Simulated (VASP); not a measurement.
The input files of a VASP run:

### POSCAR
```
HfN
1
    0.0000000000     2.2218238923     2.2671672371
    2.2218238923     0.0000000000     2.2671672371
    2.2218238923     2.2218238923     0.0000000000
Hf N
1 1
Direct
  0.0000000000   0.0000000000   0.0000000000
  0.5000000000   0.5000000000   0.5000000000
```

**INCAR**
```
LWAVE=.FALSE.
ISIF=2   # forces and stress, cell fixed
LCHARG=.FALSE.
IBRION=2   # conjugate gradients
PREC=Accurate
ENCUT=600   # plane-wave cut-off (eV)
ISMEAR=1   # Methfessel-Paxton
LMAXMIX=6   # l cut-off of mixed one-centre charges
ALGO=Normal   # blocked Davidson
NSW=30
LREAL=.FALSE.
EDIFFG=-0.01
NELM=100   # most electronic steps
SIGMA=0.1   # width (eV)
LASPH=.TRUE.
EDIFF=1E-7   # SCF stop (eV)
SYSTEM=HfN
GGA=PE   # PBE
```

**KPOINTS**
```
Regular mesh
0
Gamma
14 14 14
0 0 0
```

POTCAR, in this order: Hf_pv N (PBE.64 set). Program: vasp_std.

Task: Write an equivalent input for Quantum ESPRESSO's pw.x.

Result: One equivalent input (not run):
```
&CONTROL
  calculation = 'relax'
  pseudo_dir = './pseudo'
  outdir = './out'
  tprnfor = .true.
  tstress = .true.
  nstep = 30
  forc_conv_thr = 0.00039
/
&SYSTEM
  ibrav = 0
  nat = 2
  ntyp = 2
  ecutwfc = 84
  occupations = 'smearing'
  smearing = 'methfessel-paxton'
  degauss = 0.00735
  input_dft = 'pbe'
/
&ELECTRONS
  conv_thr = 7.3e-09
  electron_maxstep = 100
/
&IONS
/
ATOMIC_SPECIES
  Hf 178.490 Hf.upf
  N 14.007 N.upf
CELL_PARAMETERS angstrom
     0.0000000    2.2218239    2.2671672
     2.2218239    0.0000000    2.2671672
     2.2218239    2.2218239    0.0000000
ATOMIC_POSITIONS crystal
  Hf   0.0000000  0.0000000  0.0000000
  N    0.5000000  0.5000000  0.5000000
K_POINTS automatic
  14 14 14 0 0 0
```
The two are equivalent in intent, not identical: the potentials are each code's own (VASP's PAW set, PseudoDojo norm-conserving files in pw.x), so ENCUT and ecutwfc are chosen apart and not converted; conv_thr bounds pw.x's estimated SCF error, while EDIFF bounds the energy change between steps; forc_conv_thr acts on force components and is met together with etot_conv_thr.

The compound is HfN in the rock salt structure. This cell was strained or had an atom moved on purpose.
